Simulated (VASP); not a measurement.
BAs (zinc blende): the PBEsol gap over mesh and path against the volume, with the cell scaled uniformly; PBEsol's own equilibrium is at 13.631 Å³/atom. VASP (PAW), 520 eV cut-off, 11×11×11 Γ-centred mesh, Gaussian smearing of 0.050 eV, potentials B As.  Fit the value as a straight line in ln V.

```csv
V (Å³/atom),PBEsol gap over mesh and path (eV)
12.405,0.978
12.814,1.013
13.222,1.046
13.631,1.076
14.04,1.106
14.449,1.133
```

### Question
Fit the rows as the text says and predict the value at 11.996.

### Answer
The slope against ln V is 1.02 eV, the volume deformation potential of this gap. The line misses the rows by up to 0.002 and gives 0.946 at 11.996. The run gave 0.942, -0.004 from the line.

Left out are failed runs and those whose mesh is unfit for this quantity.

The compound is BAs in the zinc blende structure.
